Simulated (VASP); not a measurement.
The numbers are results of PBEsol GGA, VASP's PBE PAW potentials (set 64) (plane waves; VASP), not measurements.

Input for VASP

**INCAR**
```
# general
SYSTEM =FePd
PREC   =Accurate
ENCUT  =530   # plane-wave cut-off (eV)
LREAL  =.FALSE.   # projection in real space or not
LASPH  =.TRUE.

# electronic loop
EDIFF  =1E-7   # SCF stop (eV)
NELM   =100   # most electronic steps
ALGO   =Normal   # blocked Davidson
LMAXMIX=4   # l cut-off of mixed one-centre charges

# smearing
ISMEAR =1   # Methfessel-Paxton
SIGMA  =0.1

# functional
GGA    =PS   # PBEsol

# spin
ISPIN  =2
MAGMOM =2.9 0.3

# ions
IBRION =6
NSW    =1   # most ionic steps
ISIF   =3   # ions, shape and volume
POTIM  =0.015   # step
NFREE  =2

# output
LWAVE  =.FALSE.
LCHARG =.FALSE.
LORBIT =10
```

KPOINTS:
```
Automatic mesh
0
gamma
12 12 9
0 0 0
```

**POSCAR**
```
FePd
2.6645250
  1.0000000193   0.0000000000   0.0000000000
  0.0000000000   1.0000000193   0.0000000000
  0.0000000000   0.0000000000   1.3910410791
Fe Pd
1 1
direct
  0.0000000000   0.0000000000   0.0000000000
  0.5000000000   0.5000000000   0.5000000000
```

POTCAR, in this order: Fe Pd (PBE.64 set). Program: vasp_std.

The run wrote:

**OSZICAR**
```
...
       N       E                     dE             d eps       ncg     rms          rms(c)
DAV:   1    -0.149422227034E+02    0.44905E-02   -0.13835E+00 15974   0.876E+00    0.842E-01
DAV:   2    -0.149459057263E+02   -0.36830E-02   -0.19613E-02 20242   0.158E+00    0.449E-01
DAV:   3    -0.149460348458E+02   -0.12912E-03   -0.18770E-03 20409   0.621E-01    0.230E-01
DAV:   4    -0.149479144753E+02   -0.18796E-02   -0.31680E-03 21689   0.104E+00    0.227E-01
DAV:   5    -0.149483455294E+02   -0.43105E-03   -0.10413E-03 21227   0.800E-01    0.274E-02
DAV:   6    -0.149483199785E+02    0.25551E-04   -0.49671E-05 16987   0.767E-02    0.125E-02
DAV:   7    -0.149483464320E+02   -0.26454E-04   -0.16322E-06 22073   0.155E-02    0.788E-03
DAV:   8    -0.149483702358E+02   -0.23804E-04   -0.13684E-06 18452   0.118E-02    0.183E-03
DAV:   9    -0.149483739298E+02   -0.36941E-05   -0.50762E-08 10969   0.307E-03    0.634E-04
DAV:  10    -0.149483754602E+02   -0.15304E-05   -0.14622E-08  8988   0.121E-03    0.340E-04
DAV:  11    -0.149483754785E+02   -0.18232E-07   -0.28380E-09  8673   0.684E-04
  14 F= -.14948375E+02 E0= -.14948037E+02  d E =-.101474E-02  mag=     3.2505
       N       E                     dE             d eps       ncg     rms          rms(c)
DAV:   1    -0.149255561906E+02    0.22819E-01   -0.26407E+00 14700   0.105E+01    0.138E+00
DAV:   2    -0.149451373189E+02   -0.19581E-01   -0.27560E-02 17001   0.180E+00    0.684E-01
DAV:   3    -0.149487270769E+02   -0.35898E-02   -0.26217E-03 20468   0.983E-01    0.168E-01
DAV:   4    -0.149485393053E+02    0.18777E-03   -0.68640E-04 20531   0.681E-01    0.106E-01
DAV:   5    -0.149483754378E+02    0.16387E-03   -0.49077E-04 22096   0.406E-01    0.409E-02
DAV:   6    -0.149483763861E+02   -0.94839E-06   -0.40388E-05 20603   0.131E-01    0.110E-02
DAV:   7    -0.149483757449E+02    0.64130E-06   -0.17415E-06 18546   0.141E-02    0.634E-03
DAV:   8    -0.149483757098E+02    0.35077E-07   -0.18080E-07 14738   0.435E-03
  15 F= -.14948376E+02 E0= -.14948037E+02  d E =-.101494E-02  mag=     3.2505
       N       E                     dE             d eps       ncg     rms          rms(c)
DAV:   1    -0.149370125882E+02    0.11363E-01   -0.16751E+00  8400   0.847E+00    0.978E-01
DAV:   2    -0.149457137438E+02   -0.87012E-02   -0.12739E-02  9884   0.117E+00    0.497E-01
DAV:   3    -0.149479873114E+02   -0.22736E-02   -0.11054E-03 11508   0.526E-01    0.929E-02
DAV:   4    -0.149479347246E+02    0.52587E-04   -0.24534E-04 11949   0.395E-01    0.715E-02
DAV:   5    -0.149478633611E+02    0.71363E-04   -0.19318E-04 12709   0.279E-01    0.279E-02
DAV:   6    -0.149478689268E+02   -0.55657E-05   -0.30141E-05 12260   0.920E-02    0.651E-03
DAV:   7    -0.149478686845E+02    0.24223E-06   -0.12530E-06  9576   0.100E-02    0.312E-03
DAV:   8    -0.149478692965E+02   -0.61200E-06   -0.31135E-07  9502   0.496E-03    0.148E-03
DAV:   9    -0.149478695588E+02   -0.26229E-06   -0.92865E-08  6463   0.281E-03    0.465E-04
DAV:  10    -0.149478695927E+02   -0.33842E-07   -0.19769E-08  4977   0.130E-03
  16 F= -.14947870E+02 E0= -.14947531E+02  d E =-.101633E-02  mag=     3.2503
       N       E                     dE             d eps       ncg     rms          rms(c)
DAV:   1    -0.149250510755E+02    0.22818E-01   -0.34153E+00  8400   0.121E+01    0.134E+00
DAV:   2    -0.149443286406E+02   -0.19278E-01   -0.29090E-02  9936   0.191E+00    0.694E-01
DAV:   3    -0.149481895466E+02   -0.38609E-02   -0.30441E-03 12603   0.114E+00    0.178E-01
DAV:   4    -0.149480055941E+02    0.18395E-03   -0.74239E-04 11748   0.710E-01    0.926E-02
DAV:   5    -0.149478757780E+02    0.12982E-03   -0.31138E-04 13041   0.348E-01    0.373E-02
DAV:   6    -0.149478701341E+02    0.56439E-05   -0.45959E-05 12586   0.133E-01    0.111E-02
DAV:   7    -0.149478696860E+02    0.44813E-06   -0.15918E-06  9679   0.156E-02    0.556E-03
DAV:   8    -0.149478695986E+02    0.87415E-07   -0.14046E-07  6766   0.406E-03
  17 F= -.14947870E+02 E0= -.14947531E+02  d E =-.101652E-02  mag=     3.2503
       N       E                     dE             d eps       ncg     rms          rms(c)
DAV:   1    -0.149409512692E+02    0.69184E-02   -0.20796E+00 14700   0.940E+00    0.700E-01
DAV:   2    -0.149474815216E+02   -0.65303E-02   -0.26355E-02 20007   0.183E+00    0.396E-01
DAV:   3    -0.149485667959E+02   -0.10853E-02   -0.11327E-03 21805   0.540E-01    0.961E-02
DAV:   4    -0.149484813013E+02    0.85495E-04   -0.20478E-04 22202   0.339E-01    0.645E-02
DAV:   5    -0.149483892396E+02    0.92062E-04   -0.34488E-04 21961   0.270E-01    0.332E-02
DAV:   6    -0.149483842428E+02    0.49968E-05   -0.28101E-05 20994   0.121E-01    0.936E-03
DAV:   7    -0.149483821440E+02    0.20988E-05   -0.44712E-06 16303   0.157E-02    0.510E-03
DAV:   8    -0.149483814890E+02    0.65503E-06   -0.14664E-06 17202   0.952E-03    0.247E-03
DAV:   9    -0.149483814175E+02    0.71503E-07   -0.25553E-07 15596   0.450E-03
  18 F= -.14948381E+02 E0= -.14948043E+02  d E =-.101483E-02  mag=     3.2505
       N       E                     dE             d eps       ncg     rms          rms(c)
DAV:   1    -0.149440730230E+02    0.43085E-02   -0.38191E+00 14749   0.115E+01    0.197E-01
DAV:   2    -0.149488779418E+02   -0.48049E-02   -0.47902E-02 19104   0.233E+00    0.167E-01
DAV:   3    -0.149487891786E+02    0.88763E-04   -0.10549E-03 17549   0.257E-01    0.123E-01
DAV:   4    -0.149483978375E+02    0.39134E-03   -0.13723E-03 18884   0.318E-01    0.598E-02
DAV:   5    -0.149484148465E+02   -0.17009E-04   -0.25400E-04 22752   0.353E-01    0.548E-02
DAV:   6    -0.149483884663E+02    0.26380E-04   -0.47156E-05 21766   0.164E-01    0.230E-02
DAV:   7    -0.149483822012E+02    0.62651E-05   -0.12453E-05 17311   0.221E-02    0.113E-02
DAV:   8    -0.149483814155E+02    0.78569E-06   -0.29600E-06 19496   0.134E-02    0.253E-03
DAV:   9    -0.149483813279E+02    0.87578E-07   -0.23955E-07 14904   0.326E-03
  19 F= -.14948381E+02 E0= -.14948043E+02  d E =-.101469E-02  mag=     3.2505
       N       E                     dE             d eps       ncg     rms          rms(c)
DAV:   1    -0.149443935121E+02    0.39879E-02   -0.24523E+00  8421   0.934E+00    0.151E-01
DAV:   2    -0.149480713533E+02   -0.36778E-02   -0.36962E-02 11492   0.213E+00    0.118E-01
DAV:   3    -0.149480190312E+02    0.52322E-04   -0.61750E-04  9458   0.188E-01    0.701E-02
DAV:   4    -0.149478761155E+02    0.14292E-03   -0.34131E-04 11392   0.158E-01    0.341E-02
DAV:   5    -0.149478844389E+02   -0.83234E-05   -0.10541E-04 12967   0.189E-01    0.325E-02
DAV:   6    -0.149478783100E+02    0.61289E-05   -0.16592E-05 11436   0.108E-01    0.142E-02
DAV:   7    -0.149478751810E+02    0.31290E-05   -0.40935E-06 10101   0.130E-02    0.785E-03
DAV:   8    -0.149478744365E+02    0.74454E-06   -0.17538E-06 12248   0.995E-03    0.302E-03
DAV:   9    -0.149478747093E+02   -0.27281E-06   -0.66818E-07  9450   0.525E-03    0.534E-04
DAV:  10    -0.149478747946E+02   -0.85249E-07   -0.13926E-08  4886   0.127E-03
  20 F= -.14947875E+02 E0= -.14947536E+02  d E =-.101637E-02  mag=     3.2503
       N       E                     dE             d eps       ncg     rms          rms(c)
DAV:   1    -0.149410019691E+02    0.68727E-02   -0.50313E+00  8449   0.133E+01    0.215E-01
DAV:   2    -0.149485443393E+02   -0.75424E-02   -0.77206E-02 11971   0.296E+00    0.203E-01
DAV:   3    -0.149483365142E+02    0.20783E-03   -0.97042E-04  9089   0.226E-01    0.132E-01
DAV:   4    -0.149479132081E+02    0.42331E-03   -0.69381E-04 10080   0.170E-01    0.700E-02
DAV:   5    -0.149478986028E+02    0.14605E-04   -0.36116E-04  9534   0.117E-01    0.362E-02
DAV:   6    -0.149478802783E+02    0.18324E-04   -0.31939E-05 11327   0.614E-02    0.210E-02
DAV:   7    -0.149478767005E+02    0.35778E-05   -0.50927E-06 12860   0.325E-02    0.123E-02
DAV:   8    -0.149478749024E+02    0.17982E-05   -0.46762E-06  9967   0.146E-02    0.377E-03
DAV:   9    -0.149478748446E+02    0.57781E-07   -0.86758E-07 10916   0.616E-03
  21 F= -.14947875E+02 E0= -.14947536E+02  d E =-.101638E-02  mag=     3.2503
```

OUTCAR:
```
------------------------ aborting loop because EDIFF is reached ----------------------------------------
  FORCE on cell =-STRESS in cart. coord.  units (eV):
  Direction    XX          YY          ZZ          XY          YZ          ZX
  --------------------------------------------------------------------------------------
  Total        0.0728841      0.0728841      0.0864357      0.0000000      0.0000000      0.0000000
  in kB        4.4375574      4.4375574      5.2626511      0.0000000      0.0000000      0.0000000
  external PRESSURE =       4.7125886 kB  Pullay stress =       0.0000000 kB
  volume of cell :       26.31
      direct lattice vectors                 reciprocal lattice vectors
     2.664525052  0.000000000  0.000000000     0.375301407  0.000000000  0.000000000
     0.000000000  2.664525052  0.000000000     0.000000000  0.375301407  0.000000000
     0.000000000  0.000000000  3.706463731     0.000000000  0.000000000  0.269798944
 POSITION                                       TOTAL-FORCE (eV/Angst)
 -----------------------------------------------------------------------------------
      0.00000      0.00000      0.00000         0.000000      0.000000     -0.127877
      1.33226      1.33226      1.83823        -0.000000      0.000000      0.127877
 -----------------------------------------------------------------------------------
    total drift:                                0.000001     -0.000000      0.000283
  FREE ENERGIE OF THE ION-ELECTRON SYSTEM (eV)
  ---------------------------------------------------
  free  energy   TOTEN  =       -14.9478748446 eV

  energy  without entropy=      -14.9468584625  energy(sigma->0) =      -14.94753605

   1 f  =    7.536059 THz    47.350454 2PiTHz  251.375862 cm-1    31.166621 meV
             X         Y         Z           dx          dy          dz
      0.000000  0.000000  0.000000     0.000000    0.000000    0.809615
      1.332263  1.332263  1.853232     0.000000   -0.000000   -0.586961

   2 f  =    5.149196 THz    32.353355 2PiTHz  171.758704 cm-1    21.295356 meV
             X         Y         Z           dx          dy          dz
      0.000000  0.000000  0.000000     0.000000   -0.809842    0.000000
      1.332263  1.332263  1.853232     0.000000    0.586648   -0.000000

   3 f  =    5.149196 THz    32.353355 2PiTHz  171.758704 cm-1    21.295356 meV
             X         Y         Z           dx          dy          dz
      0.000000  0.000000  0.000000    -0.809842    0.000000    0.000000
      1.332263  1.332263  1.853232     0.586648    0.000000    0.000000

   4 f/i=    0.000063 THz     0.000395 2PiTHz    0.002099 cm-1     0.000260 meV
             X         Y         Z           dx          dy          dz
      0.000000  0.000000  0.000000    -0.586648    0.000000    0.000000
      1.332263  1.332263  1.853232    -0.809842    0.000000    0.000000

   5 f/i=    0.000063 THz     0.000395 2PiTHz    0.002099 cm-1     0.000260 meV
             X         Y         Z           dx          dy          dz
      0.000000  0.000000  0.000000     0.000000    0.586648   -0.000000
      1.332263  1.332263  1.853232     0.000000    0.809842   -0.000000

   6 f/i=    0.002819 THz     0.017710 2PiTHz    0.094020 cm-1     0.011657 meV
             X         Y         Z           dx          dy          dz
      0.000000  0.000000  0.000000     0.000000   -0.000000   -0.586961
      1.332263  1.332263  1.853232     0.000000   -0.000000   -0.809615

 ELASTIC MODULI CONTR FROM IONIC RELAXATION (kBar)
 Direction    XX          YY          ZZ          XY          YZ          ZX
 --------------------------------------------------------------------------------
 XX           0.0000      0.0000      0.0000      0.0000      0.0000      0.0000
 YY           0.0000      0.0000      0.0000      0.0000      0.0000      0.0000
 ZZ           0.0000      0.0000      0.0000      0.0000      0.0000      0.0000
 XY           0.0000      0.0000      0.0000      0.0000      0.0000      0.0000
 YZ           0.0000      0.0000      0.0000      0.0000      0.0000      0.0000
 ZX           0.0000      0.0000      0.0000      0.0000      0.0000      0.0000
 --------------------------------------------------------------------------------

 TOTAL ELASTIC MODULI (kBar)
 Direction    XX          YY          ZZ          XY          YZ          ZX
 --------------------------------------------------------------------------------
 XX        3446.3000    817.0966   1526.6272      0.0000      0.0000      0.0000
 YY         817.0966   3446.3000   1526.6272      0.0000      0.0000      0.0000
 ZZ        1526.6272   1526.6272   2935.4498      0.0000     -0.0000      0.0000
 XY           0.0000      0.0000      0.0000    469.5098      0.0000      0.0000
 YZ           0.0000      0.0000     -0.0000      0.0000   1157.2556      0.0000
 ZX           0.0000      0.0000      0.0000      0.0000      0.0000   1157.2558
 --------------------------------------------------------------------------------
```
(Selected blocks of OUTCAR.)

Finite-difference elastic constants of metals are sensitive to mesh and smearing; shear constants can be off by tens of GPa.

The compound is FePd in the L1_0 structure. It was relaxed first.
